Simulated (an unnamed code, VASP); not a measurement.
# Cross-check of TaMo27 (S11(332) boundary in bcc Mo with Ta (substitutional)) between VASP and the unnamed code, part 3 of 3

One calculation is typed for both programs; each brings its own data sets. How far apart do they land? Of the first pair: The structure shown is the start of the unnamed-code relaxation below; VASP solves that cell, so the two are compared at the walk's first step.

VASP 6.6.1 and the unnamed code.

So far. Step 4 (Comparison): The forces differ by 7.5 meV/Å r.m.s., which is 1.5 % of the r.m.s. force of 0.488 eV/Å (both taken over all components). Step 5 (unnamed code: relaxation, PBE): This is the run of step 2 again, met here at its other cell.

## 6. VASP: single point, PBE, relaxed atoms in a fixed cell, pair 2

Level of this step: PBE; plane waves and PAW (Mo_sv, Ta_pv) (VASP).

The same cell, functional, mesh and smearing now go to VASP, with its own data sets.

The input, INCAR:

```
SYSTEM = TaMo27
PREC = Accurate
ENCUT = 400
EDIFF = 1E-06
NELM = 120
ISMEAR = -1
SIGMA = 0.1
LREAL = .FALSE.
ALGO = Normal
GGA = PE
NBANDS = 228
LASPH = .TRUE.
LORBIT = 11
LWAVE = .FALSE.
LCHARG = .FALSE.
ISIF = 2
GGA_COMPAT = .FALSE.
KPAR = 4
```

The input, POSCAR:

```
TaMo27
1.0
    4.4505300808      0.0000000000      0.0000000000
    0.0000000000      5.2187091076      0.0000000000
    0.0000000000      0.0000000000     29.7863943232
Mo Ta
27 1
Direct
    0.0000000000      0.2727272728      0.1678618750
    0.5000000000      0.0000000001      0.1903870134
    0.0000000000      0.7272727273      0.2129121518
    0.5000000000      0.4545454546      0.2354372902
    0.0000000000      0.1818181819      0.2579624286
    0.5000000000      0.9125353952      0.2788943440
    0.0000000000      0.6365745468      0.3021598373
    0.5000000000      0.3654796266      0.3257502313
    0.0000000000      0.0925304054      0.3479553073
    0.5000000000      0.8224391574      0.3712732893
    0.0000000000      0.5400943550      0.3921543321
    0.5000000000      0.2825546956      0.4197119336
    0.0000000000      0.4708815005      0.4786499433
    0.5000000000      0.7339883302      0.4906688300
    0.0000000000      0.0073825533      0.5235976919
    0.5000000000      0.2836201276      0.5397271425
    0.0000000000      0.5552242879      0.5646981050
    0.5000000000      0.8267311218      0.5866360106
    0.0000000000      0.1028830306      0.6093639325
    0.5000000000      0.3744867918      0.6326298462
    0.0000000000      0.6450502876      0.6558121620
    0.5000000000      0.9229841327      0.6783277195
    0.0000000000      0.1903439843      0.7012154622
    0.5000000000      0.4699281398      0.7257793791
    0.0000000000      0.7283911768      0.7448721690
    0.5000000000      0.0147467802      0.7641569384
    0.0000000000      0.2697575068      0.7834313161
    0.0000000000      0.9872862033      0.4355416784
```

The input, KPOINTS:

```
Automatic mesh
0
Gamma
5 5 1
0 0 0
```

Potentials, in the order of the species: Mo_sv and Ta_pv (PBE family, release 64).

Run with:

```sh
mpirun -np 4 vasp_std
```

The log of the run:

```text
[banner, memory and clock lines left out]
running    4 mpi-ranks, on    1 nodes
[...]
[... a notice as in an earlier step ...]

 LDA part: xc-table for (Slater+PW92), standard interpolation
 POSCAR, INCAR and KPOINTS ok, starting setup
[...]
entering main loop
       N       E                     dE             d eps       ncg     rms          rms(c)
DAV:   1     0.439177618978E+04    0.43918E+04   -0.22279E+05  4936   0.140E+03
DAV:   2    -0.982500411114E+02   -0.44900E+04   -0.43672E+04  4428   0.493E+02
DAV:   3    -0.309093677371E+03   -0.21084E+03   -0.20264E+03  5728   0.898E+01
DAV:   4    -0.317934752795E+03   -0.88411E+01   -0.85703E+01  5344   0.139E+01
[...]
DAV:  38    -0.295677427241E+03   -0.62034E-05   -0.12068E-05  3624   0.943E-03    0.232E-02
DAV:  39    -0.295677435535E+03   -0.82939E-05   -0.77393E-06  3640   0.696E-03    0.163E-02
DAV:  40    -0.295677435770E+03   -0.23489E-06   -0.31685E-06  2952   0.460E-03
   1 F= -.29567744E+03 E0= -.29530147E+03  d E =-.751941E+00
```

Hardware: 4 MPI ranks of Intel Xeon Platinum 8488C (Sapphire Rapids), shared host.

OUTCAR, selected parts (step 6):

```text
  Total       -7.4054985     -8.8645061     -6.4463254      0.0000000      0.2009560      0.0000000
  in kB      -17.1503156    -20.5292157    -14.9289767      0.0000000      0.4653918      0.0000000
  external PRESSURE =     -17.5361694 kB  Pullay stress =       0.0000000 kB

 POSITION                                       TOTAL-FORCE (eV/Angst)
 -----------------------------------------------------------------------------------
      0.00000      1.42328      5.00000         0.000000     -0.469865      1.944604
      2.22527      0.00000      5.67094         0.000000      0.852357      0.488797
      0.00000      3.79542      6.34189         0.000000     -0.489891     -0.327139
      2.22527      2.37214      7.01283         0.000000      0.007026     -1.232772
      0.00000      0.94886      7.68377         0.000000      0.104225     -0.963743
      2.22527      4.76226      8.30726         0.000000     -0.003208      0.004176
      0.00000      3.32210      9.00025         0.000000      0.001854      0.001045
      2.22527      1.90733      9.70292         0.000000     -0.000023      0.007320
      0.00000      0.48289     10.36433         0.000000     -0.000862     -0.003828
      2.22527      4.29207     11.05889         0.000000     -0.001371      0.004948
      0.00000      2.81860     11.68086         0.000000      0.001531      0.002148
      2.22527      1.47457     12.50171         0.000000     -0.000154     -0.003123
      0.00000      2.45739     14.25726         0.000000     -0.014248      0.006245
      2.22527      3.83047     14.61526         0.000000      0.012519     -0.007901
[...]
-----------------------------------------------------------------------------------
    total drift:                                0.000000     -0.001100     -0.005095

  FREE ENERGIE OF THE ION-ELECTRON SYSTEM (eV)
  ---------------------------------------------------
  free  energy   TOTEN  =      -295.6774357697 eV

  energy  without entropy=     -294.9254942912  energy(sigma->0) =     -295.30146503

[... 2 parts as in an earlier step ...]

[... 1 further part left out ...]
[key lines of the parts left out:]
E-fermi :   6.4167
```

## 7. Comparison

What differs besides the data sets and the points named for the pairs above, as far as they apply: the data sets hold 391 valence electrons in the unnamed code (on its PAW soft_1 files) and 389 in VASP. Total energies have different zeros and are not compared.

Forces on 7 of the 28 atoms, those with the largest forces and the largest differences (eV/Å; atoms numbered as in POSCAR):

| atom | unnamed code x, y, z | VASP x, y, z |
| --- | --- | --- |
| Mo1 | 0.000, -0.474, 1.967 | 0.000, -0.470, 1.945 |
| Mo2 | 0.000, 0.856, 0.515 | 0.000, 0.852, 0.489 |
| Mo3 | 0.000, -0.489, -0.307 | 0.000, -0.490, -0.327 |
| Mo4 | 0.000, 0.007, -1.218 | 0.000, 0.007, -1.233 |
| Mo5 | 0.000, 0.103, -0.957 | 0.000, 0.104, -0.964 |
| Mo26 | 0.000, 0.002, 0.001 | 0.000, -0.012, 0.032 |
| Mo27 | 0.000, -0.001, -0.001 | 0.000, 0.008, 0.050 |

The forces differ by 9.6 meV/Å r.m.s., which is 3.2 % of the r.m.s. force of 0.304 eV/Å (both taken over all components).

## 8. Outcome

| Item | Value |
| --- | --- |
| r.m.s. force difference (single point, PBE, start cell, pair 1) | 1.5 % of the r.m.s. force |
| r.m.s. force difference (single point, PBE, relaxed atoms in a fixed cell, pair 2) | 3.2 % of the r.m.s. force |

**Reading.** The r.m.s. force difference is 3.2 % of the r.m.s. force (single point, PBE, relaxed atoms in a fixed cell, pair 2), beyond the 3 % picked in this series as the mark of a large difference. The data sets hold unlike numbers of valence electrons (391 in the unnamed code and 389 in VASP), so part of the differences may come from the potentials. Such differences can come from data sets, numerical settings and the points named under the comparisons, not from the functional's error against experiment.

[Lines on the potential files, build, host, timing and source positions are cut from VASP's logs without a mark.]

[Logs are printed without paths, hosts, clocks, repeated set-up lines and the standing remarks that a program may print on its own settings, such as how far it seeks lower states.]

[Hosts, paths, dates, database ids (printed as entryN), source tags and the programs' standing remarks are cut or masked in the printed files.]

[VASP runs that did not converge can be left out without a line of their own.]
